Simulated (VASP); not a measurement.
Method: r2SCAN meta-GGA, VASP's PBE PAW potentials (set 64) (plane waves; VASP).

VASP input:

INCAR:
```
SYSTEM = MnNi
PREC = Accurate
ENCUT = 400
EDIFF = 1E-7
NELM = 100
ALGO = Normal
LREAL = .FALSE.
LASPH = .TRUE.
ISMEAR = -5
METAGGA = R2SCAN
LMIXTAU = .TRUE.
LMAXMIX = 4
ISPIN = 2
MAGMOM = 0.9 3.9
LORBIT = 11
LWAVE = .FALSE.
LCHARG = .FALSE.
NEDOS = 601
ISIF = 2
```

File KPOINTS_OPT:
```
k-points along high-symmetry lines
10
Line-mode
Reciprocal
  0.000000   0.000000   0.000000 ! GAMMA
  0.000000   0.500000   0.000000 ! X

  0.000000   0.500000   0.000000 ! X
  0.500000   0.500000   0.000000 ! M

  0.500000   0.500000   0.000000 ! M
  0.000000   0.000000   0.000000 ! GAMMA

  0.000000   0.000000   0.000000 ! GAMMA
  0.500000   0.500000   0.500000 ! R

  0.500000   0.500000   0.500000 ! R
  0.000000   0.500000   0.000000 ! X

  0.500000   0.500000   0.500000 ! R
  0.500000   0.500000   0.000000 ! M
```

### KPOINTS
```
K-points
0
gamma
  14 14 14
0 0 0
```

### POSCAR
```
MnNi
1
    2.9197327188     0.0000000000     0.0000000000
    0.0000000000     2.9197327188     0.0000000000
   -0.0000000000     0.0000000000     2.9197327188
Ni Mn
1 1
Direct
  0.5000000000   0.5000000000   0.5000000000
  0.0000000000   0.0000000000   0.0000000000
```

POTCAR, in this order: Ni Mn_pv (PBE.64 set). Program: vasp_std.

The moments were started parallel, and other spin orders were not tried in this run.

### Question
Predict the energy per atom (σ→0) and band gap (over mesh and band path).

### Answer

```json
{
 "energy per atom (σ→0)": "-1319.9 kJ/mol of atoms",
 "band gap (over mesh and band path)": "none (metal, semimetal or under 0.01 eV)"
}
```

**OSZICAR**
```
...
DAV:  14    -0.273605762220E+02   -0.27988E-04   -0.19422E-04  9791   0.344E-01    0.183E-02
DAV:  15    -0.273605727176E+02    0.35043E-05   -0.31333E-05  8317   0.526E-02    0.607E-03
DAV:  16    -0.273605780305E+02   -0.53129E-05   -0.10168E-06  8726   0.103E-02    0.352E-03
DAV:  17    -0.273605778148E+02    0.21573E-06   -0.27875E-07  7639   0.829E-03    0.166E-03
DAV:  18    -0.273605783784E+02   -0.56360E-06   -0.60085E-08  4219   0.249E-03    0.750E-04
DAV:  19    -0.273605783526E+02    0.25805E-07   -0.13697E-08  4158   0.230E-03
   1 F= -.27360578E+02 E0= -.27360578E+02  d E =0.000000E+00  mag=     4.7621
       N       E                     dE             ncg
```

The structure comes from a measured MnNi entry (Pm-3m) of the Crystallography Open Database, whose conditions weren't checked. It was relaxed first, which changed the volume by -6 %.
